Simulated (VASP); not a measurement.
# SnTe with and without spin-orbit coupling, part 2 of 4

Aim: run bands, DOS and a relaxation of SnTe twice, without and with spin-orbit coupling. All runs use PBE. Left out of this account: 1 further run (fields: a reference on another mesh). The start is a cell from a database of measured crystal structures.

VASP 6.6.1, plane waves and PAW; the level of theory is named at each step.

So far, least gap on mesh and path (eV): step 2 (band structure (PBE)) 0.0585.

## Step 3: Bands along the symmetry lines (PBE + SOC)

This step: PBE, spin-orbit coupling; plane waves and PAW (Sn_d, Te) (VASP 6.6.1).

Levels along the symmetry lines show where the bands peak and cross; KPOINTS_OPT computes them in the converged potential. Spin-orbit coupling needs spinors and the noncollinear program, where each band holds one electron.

File INCAR:

```
SYSTEM = SnTe
PREC = Accurate
ENCUT = 400
EDIFF = 1E-06
NELM = 100
ISMEAR = -1
SIGMA = 0.05
LREAL = .FALSE.
ALGO = Normal
GGA = PE
LNONCOLLINEAR = .TRUE.
MAGMOM = 0 0 0 0 0 0
NBANDS = 32
GGA_COMPAT = .FALSE.
LASPH = .TRUE.
LSORBIT = .TRUE.
LORBIT = 11
LWAVE = .FALSE.
LCHARG = .FALSE.
KPAR = 2
```

File POSCAR:

```
SnTe
1.0
    0.0000000000      3.1565000000      3.1565000000
    3.1565000000      0.0000000000      3.1565000000
    3.1565000000      3.1565000000      0.0000000000
Sn Te
1 1
Direct
    0.0000000000      0.0000000000      0.0000000000
    0.5000000000      0.5000000000      0.5000000000
```

File KPOINTS:

```
Automatic mesh
0
Gamma
6 6 6
0 0 0
```

File KPOINTS_OPT:

```
Line mode
16
Line-mode
Reciprocal
  0.00000000   0.00000000   0.00000000 GAMMA
  0.50000000   0.00000000   0.50000000 X

  0.50000000   0.00000000   0.50000000 X
  0.50000000   0.25000000   0.75000000 W

  0.50000000   0.25000000   0.75000000 W
  0.37500000   0.37500000   0.75000000 K

  0.37500000   0.37500000   0.75000000 K
  0.00000000   0.00000000   0.00000000 GAMMA

  0.00000000   0.00000000   0.00000000 GAMMA
  0.50000000   0.50000000   0.50000000 L

  0.50000000   0.50000000   0.50000000 L
  0.62500000   0.25000000   0.62500000 U

  0.62500000   0.25000000   0.62500000 U
  0.50000000   0.25000000   0.75000000 W

  0.50000000   0.25000000   0.75000000 W
  0.50000000   0.50000000   0.50000000 L

  0.50000000   0.50000000   0.50000000 L
  0.37500000   0.37500000   0.75000000 K

  0.62500000   0.25000000   0.62500000 U
  0.50000000   0.00000000   0.50000000 X
```

Potentials, in the order of the species: Sn_d and Te (PBE family, release 64).

Run with:

```console
$ mpirun -np 2 vasp_ncl
```

Output:

```text
[... set-up lines as in an earlier step ...]
 entering main loop
       N       E                     dE             d eps       ncg     rms          rms(c)
DAV:   1     0.158178528042E+03    0.15818E+03   -0.78761E+03  1064   0.124E+03
DAV:   2     0.127641422670E+02   -0.14541E+03   -0.13986E+03  1056   0.374E+02
DAV:   3    -0.686585167489E+01   -0.19630E+02   -0.19341E+02  1248   0.123E+02
DAV:   4    -0.771346871729E+01   -0.84762E+00   -0.84676E+00  1192   0.282E+01
DAV:   5    -0.774686065562E+01   -0.33392E-01   -0.33390E-01  1512   0.549E+00    0.548E+00
DAV:   6    -0.769391224096E+01    0.52948E-01   -0.10303E-01  1320   0.254E+00    0.351E+00
DAV:   7    -0.769426234940E+01   -0.35011E-03   -0.39226E-02  1392   0.102E+00    0.182E+00
DAV:   8    -0.769564757382E+01   -0.13852E-02   -0.20889E-03  1184   0.302E-01    0.443E-01
DAV:   9    -0.769557456768E+01    0.73006E-04   -0.12584E-03  1352   0.316E-01    0.139E-01
DAV:  10    -0.769568623214E+01   -0.11166E-03   -0.19620E-04  1144   0.894E-02    0.342E-02
DAV:  11    -0.769569380174E+01   -0.75696E-05   -0.82465E-06  1336   0.244E-02    0.173E-02
DAV:  12    -0.769569941784E+01   -0.56161E-05   -0.80529E-06   960   0.153E-02    0.134E-02
DAV:  13    -0.769570035544E+01   -0.93760E-06   -0.42175E-07   800   0.796E-03
   1 F= -.76957004E+01 E0= -.76951252E+01  d E =-.115025E-02  mag=     0.0000    -0.0000    -0.0000
 Start KPOINTS_OPT (optional k-point list driver)
k-point batch [1-16\160]
       N       E                     dE             ncg
DAV:   1     0.559577229286E+03   -0.32948E+04     1080
DAV:   2    -0.182076503615E+04   -0.23803E+04     1072
DAV:   3    -0.214548373148E+04   -0.32472E+03     1288
DAV:   4    -0.215809549870E+04   -0.12612E+02     1200
DAV:   5    -0.215858908393E+04   -0.49359E+00     1552
DAV:   6    -0.215859755463E+04   -0.84707E-02     1336
DAV:   7    -0.215859781257E+04   -0.25794E-03     1560
DAV:   8    -0.215859781557E+04   -0.30051E-05     1104
DAV:   9    -0.215859781569E+04   -0.12147E-06      816
[...]
k-point batch [145-160\160]
       N       E                     dE             ncg
DAV:   1     0.401138544682E+03   -0.83538E+04     1040
DAV:   2    -0.196569170325E+04   -0.23668E+04     1040
DAV:   3    -0.225811829906E+04   -0.29243E+03     1352
DAV:   4    -0.226894523983E+04   -0.10827E+02     1192
DAV:   5    -0.226940492073E+04   -0.45968E+00     1560
DAV:   6    -0.226941001393E+04   -0.50932E-02     1304
DAV:   7    -0.226941029885E+04   -0.28492E-03     1600
DAV:   8    -0.226941030092E+04   -0.20709E-05     1080
DAV:   9    -0.226941030102E+04   -0.97546E-07      824
```

Elapsed: 2.2 min, on 2 MPI ranks of AMD EPYC 9R14 (Zen 4), shared host; peak memory 0.54 GiB.

Parts of OUTCAR (step 3):

```text
The static configuration has the point symmetry O_h .

 Found     16 irreducible k-points:

   k-points           NKPTS =     16   k-points in BZ     NKDIM =     16   number of bands    NBANDS=     32

   NELECT =      20.0000    total number of electrons

 E-fermi :   6.9003

 k-point     1 :       0.0000    0.0000    0.0000
  band No.  band energies     occupation
    ...
     16       4.2064      1.00000
     17       5.0186      1.00000
     18       5.0186      1.00000
     19       5.0186      1.00000
     20       5.0186      1.00000
     21       9.6719      0.00000
     22       9.6719      0.00000
     23      10.4912      0.00000
     24      10.4912      0.00000
     25      10.4912      0.00000
    ...

 k-point     2 :       0.1667    0.0000    0.0000
  band No.  band energies     occupation
    ...
     16       4.4230      1.00000
     17       5.0560      1.00000
     18       5.0560      1.00000
     19       5.5914      1.00000
     20       5.5914      1.00000
     21       8.7671      0.00000
     22       8.7671      0.00000
     23       9.3904      0.00000
     24       9.3904      0.00000
     25       9.4104      0.00000
    ...

  Total        0.7717031      0.7717031      0.7717031      0.0000000      0.0000000      0.0000000
  in kB       19.6568285     19.6568285     19.6568285      0.0000000      0.0000000      0.0000000
  external PRESSURE =      19.6568285 kB  Pullay stress =       0.0000000 kB

  FREE ENERGIE OF THE ION-ELECTRON SYSTEM (eV)
  ---------------------------------------------------
  free  energy   TOTEN  =        -7.6957003554 eV

  energy  without entropy=       -7.6945501010  energy(sigma->0) =       -7.69512523

 Spin-Orbit-Coupling matrix elements
 Ion:    1  E_soc:     -0.0983298
 Ion:    2  E_soc:     -0.2016724

 total charge
# of ion       s       p       d       tot
------------------------------------------
    1        1.362   0.742   9.983  12.087
    2        1.388   1.961   0.030   3.379
--------------------------------------------------
tot          2.750   2.703  10.013  15.466

 magnetization (x)
# of ion       s       p       d       tot
------------------------------------------
    1        0.000   0.000  -0.000   0.000
    2       -0.000   0.000   0.000  -0.000
--------------------------------------------------
tot          0.000   0.000   0.000   0.000

 magnetization (y)
# of ion       s       p       d       tot
------------------------------------------
    1        0.000   0.000  -0.000   0.000
    2        0.000   0.000   0.000   0.000
--------------------------------------------------
tot          0.000   0.000  -0.000   0.000

 magnetization (z)
# of ion       s       p       d       tot
------------------------------------------
    1        0.000  -0.000   0.000   0.000
    2        0.000   0.000   0.000   0.000
--------------------------------------------------
tot          0.000  -0.000   0.000   0.000

[... 8 parts as in an earlier step ...]

[... 5 further parts left out ...]
```

LASPH is switched on together with spin-orbit coupling, so the change from the scalar run holds both.

Numbers from this step:

| Quantity | Value |
| --- | --- |
| electronic steps | 13 |
| bands | 32 |
| free energy (TOTEN) | -7.696 eV |
| energy at zero smearing | -7.695 eV |
| Fermi energy | 6.900 eV |
| pressure | 1.966 GPa |
| least gap on mesh and path | 0.1845 eV |
| least direct gap on mesh and path | 0.2370 eV |
| valence top at k | 0.5, 0, 0 |
| least direct gap at k | 0.5, 0, 0 |

On-site spin-orbit energy by atom:

```tsv
atom	on-site spin-orbit energy (eV)
Sn1	-0.098
Te2	-0.202
```

The electronic bands at the labelled points (eV, zero at the valence-band top; v1 is the highest filled band, c1 the lowest empty one):

```tsv
point	v4	v3	v2	v1	c1	c2	c3	c4
Γ	-1.76	-1.76	-1.76	-1.76	2.89	2.89	3.71	3.71
0.47 of the way	-2.62	-2.62	-1.60	-1.60	1.81	1.81	3.23	3.23
X	-3.84	-3.84	-3.41	-3.41	2.30	2.30	4.63	4.63
0.53 of the way	-4.06	-4.06	-2.31	-2.31	2.88	2.88	3.16	3.16
W	-4.63	-4.63	-0.73	-0.73	0.94	0.94	4.61	4.61
0.47 of the way	-4.11	-4.11	-1.44	-1.44	1.68	1.68	3.99	3.99
K	-3.19	-3.19	-2.54	-2.54	2.91	2.91	3.36	3.36
0.53 of the way	-1.53	-1.53	-0.18	-0.18	0.65	0.65	1.02	1.02
Γ	-1.76	-1.76	-1.76	-1.76	2.89	2.89	3.71	3.71
0.47 of the way	-1.68	-1.68	-0.86	-0.86	1.45	1.45	2.01	2.01
L	-1.44	-1.44	0.00	0.00	0.24	0.24	0.42	0.42
0.53 of the way	-2.49	-2.49	-1.60	-1.60	1.54	1.54	1.96	1.96
U	-3.19	-3.19	-2.54	-2.54	2.91	2.91	3.36	3.36
0.47 of the way	-3.99	-3.99	-1.60	-1.60	1.85	1.85	3.91	3.91
W	-4.63	-4.63	-0.73	-0.73	0.94	0.94	4.61	4.61
0.53 of the way	-3.10	-3.10	-0.83	-0.83	0.57	0.57	2.79	2.79
L	-1.44	-1.44	0.00	0.00	0.24	0.24	0.42	0.42
0.53 of the way	-2.49	-2.49	-1.60	-1.60	1.54	1.54	1.96	1.96
K	-3.19	-3.19	-2.54	-2.54	2.91	2.91	3.36	3.36
jump to U	-3.19	-3.19	-2.54	-2.54	2.91	2.91	3.36	3.36
0.47 of the way	-3.60	-3.60	-3.13	-3.13	2.74	2.74	4.06	4.06
X	-3.84	-3.84	-3.41	-3.41	2.30	2.30	4.63	4.63
```

Of the projections kept (Sn, Te), the largest for each band there; the rest of the weight can lie on other orbitals:

```tsv
point	v4	v3	v2	v1	c1	c2	c3	c4
Γ	Te 0.75	Te 0.75	Te 0.75	Te 0.75	Sn 0.77	Sn 0.77	Sn 0.76	Sn 0.76
X	Te 0.66	Te 0.66	Te 0.65	Te 0.65	Sn 0.53	Sn 0.53	Sn 0.60	Sn 0.60
W	Te 0.59	Te 0.59	Te 0.75	Te 0.75	Sn 0.85	Sn 0.85	Te 0.76	Te 0.76
K	Te 0.67	Te 0.67	Sn 0.50	Sn 0.50	Sn 0.56	Sn 0.56	Te 0.52	Te 0.52
Γ	Te 0.75	Te 0.75	Te 0.75	Te 0.75	Sn 0.77	Sn 0.77	Sn 0.76	Sn 0.76
L	Te 0.93	Te 0.93	Sn 0.74	Sn 0.74	Sn 0.51	Sn 0.51	Sn 0.85	Sn 0.85
```

The gap is 0.18 eV, indirect, from L to a point between the labelled ones. The run without the coupling left its gap unsettled, so no shift is read. The run took 3.7 times the core time, with 32 spinor bands against 22. The valence top at Γ, threefold or sixfold with spin, splits into a fourfold and a twofold level, 0.81 eV apart.

## Step 4: Total and projected DOS (PBE)

This step: PBE; plane waves and PAW (Sn_d, Te) (VASP 6.6.1).

Here the states are counted by energy and projected on the atoms.

File INCAR:

```
SYSTEM = SnTe
PREC = Accurate
ENCUT = 400
EDIFF = 1E-06
NELM = 100
ISMEAR = -5
SIGMA = 0.05
LREAL = .FALSE.
ALGO = Normal
GGA = PE
NBANDS = 22
LORBIT = 11
LWAVE = .FALSE.
LCHARG = .FALSE.
KPAR = 2
NEDOS = 2001
```

POSCAR is that of step 3.

KPOINTS is that of step 3.

Run with:

```console
$ mpirun -np 2 vasp_std
```

Output:

```text
[... set-up lines as in an earlier step ...]
 entering main loop
       N       E                     dE             d eps       ncg     rms          rms(c)
DAV:   1     0.139549953256E+03    0.13955E+03   -0.76107E+03   748   0.854E+02
DAV:   2     0.767361765672E+01   -0.13188E+03   -0.12610E+03   734   0.302E+02
DAV:   3    -0.713441299696E+01   -0.14808E+02   -0.14719E+02   870   0.778E+01
DAV:   4    -0.758390983427E+01   -0.44950E+00   -0.44931E+00   832   0.141E+01
DAV:   5    -0.759862167094E+01   -0.14712E-01   -0.14711E-01   980   0.260E+00    0.506E+00
DAV:   6    -0.754549535686E+01    0.53126E-01   -0.94188E-02  1000   0.181E+00    0.313E+00
DAV:   7    -0.754648899185E+01   -0.99363E-03   -0.45840E-02   876   0.874E-01    0.812E-01
DAV:   8    -0.754655765214E+01   -0.68660E-04   -0.66545E-03   946   0.570E-01    0.183E-01
DAV:   9    -0.754661653713E+01   -0.58885E-04   -0.50390E-04   968   0.193E-01    0.702E-02
DAV:  10    -0.754662782093E+01   -0.11284E-04   -0.95302E-05   842   0.662E-02    0.162E-02
DAV:  11    -0.754662951379E+01   -0.16929E-05   -0.21025E-05   934   0.323E-02    0.188E-02
DAV:  12    -0.754662931955E+01    0.19424E-06   -0.13642E-06   710   0.633E-03
   1 F= -.75466293E+01 E0= -.75466293E+01  d E =0.000000E+00
```

Elapsed: 6.4 s, on 2 MPI ranks; peak memory 0.28 GiB; 11 s of CPU time.

Parts of OUTCAR (step 4):

```text
The static configuration has the point symmetry O_h .

 Found     16 irreducible k-points:

   NELECT =      20.0000    total number of electrons

 E-fermi :   6.9152

 k-point     1 :       0.0000    0.0000    0.0000
  band No.  band energies     occupation
    ...
      6      -5.8793      2.00000
      7       2.1841      2.00000
      8       4.7559      2.00000
      9       4.7559      2.00000
     10       4.7559      2.00000
     11      10.2236      0.00000
     12      10.2236      0.00000
     13      10.2236      0.00000
     14      11.6464      0.00000
     15      11.6464      0.00000
    ...

 k-point     2 :       0.1667    0.0000    0.0000
  band No.  band energies     occupation
    ...
      6      -5.6498      2.00000
      7       1.0817      2.00000
      8       4.7989      2.00000
      9       4.7989      2.00000
     10       5.4903      2.00000
     11       9.1821      0.00000
     12       9.1821      0.00000
     13       9.2266      0.00000
     14      11.6449      0.00000
     15      12.2024      0.00000
    ...

  Total        0.7477002      0.7477002      0.7477002      0.0000000      0.0000000      0.0000000
  in kB       19.0454263     19.0454263     19.0454263      0.0000000      0.0000000      0.0000000
  external PRESSURE =      19.0454263 kB  Pullay stress =       0.0000000 kB

  FREE ENERGIE OF THE ION-ELECTRON SYSTEM (eV)
  ---------------------------------------------------
  free  energy   TOTEN  =        -7.5466293195 eV

  energy  without entropy=       -7.5466293195  energy(sigma->0) =       -7.54662932

 total charge
# of ion       s       p       d       tot
------------------------------------------
    1        1.362   0.738   9.983  12.084
    2        1.389   1.960   0.030   3.379
--------------------------------------------------
tot          2.752   2.699  10.013  15.463

[... 9 parts as in an earlier step ...]

[... 5 further parts left out ...]
```

The gap is read on the k-mesh alone, so it is an upper bound where the band edges lie off the mesh.

This step gave:

* electronic steps: 12
* bands: 22
* free energy (TOTEN): -7.547 eV
* Fermi energy: 6.915 eV
* pressure: 1.905 GPa
* conduction bottom at k: 0.5, 0, 0
* gap on the k-mesh: 0.08090 eV
* least direct gap on the k-mesh: 0.08090 eV

The density of states has structure finer than the step of the table below, so its rows give means over 1 eV, whole bins alone (the curve runs from -12.0 to 6.83 eV). Peaks (eV: height): total -11.2: 3.86, -3.4: 2.38, 3.5: 2.36, 5.4: 2.33; Te p -3.4: 0.719, -2.1: 0.747, -1.3: 0.468, 3.5: 0.488; Sn p -3.4: 0.317, 1.2: 0.777, 3.5: 0.539, 5.4: 0.396; Sn s -7.7: 1.09, -1.3: 0.237; Te s -11.2: 2.52.

States under -12.0 eV and over 6.8 eV are left out. Density of states against energy, zero at the valence-band top; means over each step; values in states/eV/cell:

```tsv
energy (eV)	total	Te p	Sn p	Sn s	Te s	Te d	Sn d
-11	0.988	8.6e-4	0.0133	0.0163	0.634	7.8e-5	0.00601
-10	0	0	0	0	0	0	0
-9	0	0	0	0	0	0	0
-8	0.846	0.0638	0.00381	0.421	0.0277	0.00174	0.00115
-7	0.987	0.0650	0.00639	0.489	0.0765	0.00270	0.00158
-6	0.155	0.0102	0.00152	0.0699	0.0282	6.9e-5	1.6e-4
-5	0.440	0.104	0.0623	0.0126	0.00436	7.8e-4	0.00162
-4	1.21	0.335	0.169	0.0181	0.00538	0.00311	0.00808
-3	1.79	0.580	0.213	0.0366	0.00943	0.00523	0.0196
-2	1.49	0.512	0.142	0.0867	0.0112	0.00670	0.0219
-1	1.06	0.286	0.110	0.152	0.0249	0.00887	0.0134
0	0.0265	0.00420	0.00530	0.00282	0.00108	4.4e-4	2.2e-4
1	1.49	0.150	0.501	0.0276	0.0492	0.0429	0.0142
2	1.45	0.180	0.410	0.0261	0.0361	0.0477	0.0257
3	1.66	0.302	0.421	0.0407	0.0191	0.0536	0.0278
4	1.40	0.255	0.310	0.0204	0.0102	0.0516	0.0390
5	1.47	0.197	0.284	0.00892	0.00650	0.0666	0.0672
6	0.932	0.0608	0.0957	0.00168	0.00332	0.0693	0.0671
```

The gap on this mesh is 0.08 eV. In the top eV of the valence band the largest shares in the PAW spheres are Te p 25 %, Sn s 15 % and Sn p 11 %; in the lowest eV of the conduction band, Sn p 34 % and Te p 10 %. The rest lies in smaller channels or between the spheres.

[end of part 2 of 4]

[Lines on the potential files, build, host, timing and source positions are cut from VASP's logs without a mark.]

[Logs are printed without paths, hosts, clocks, repeated set-up lines and the standing remarks that a program may print on its own settings, such as how far it seeks lower states.]

[Hosts, paths, dates, database ids (printed as entryN), source tags and the programs' standing remarks are cut or masked in the printed files.]

[A measured line is paired with the nearest computed mode of its activity, which favours agreement.]

[In band tables of VASP the shares of atoms and orbitals are scaled to a sum of 1 inside the atoms' spheres.]
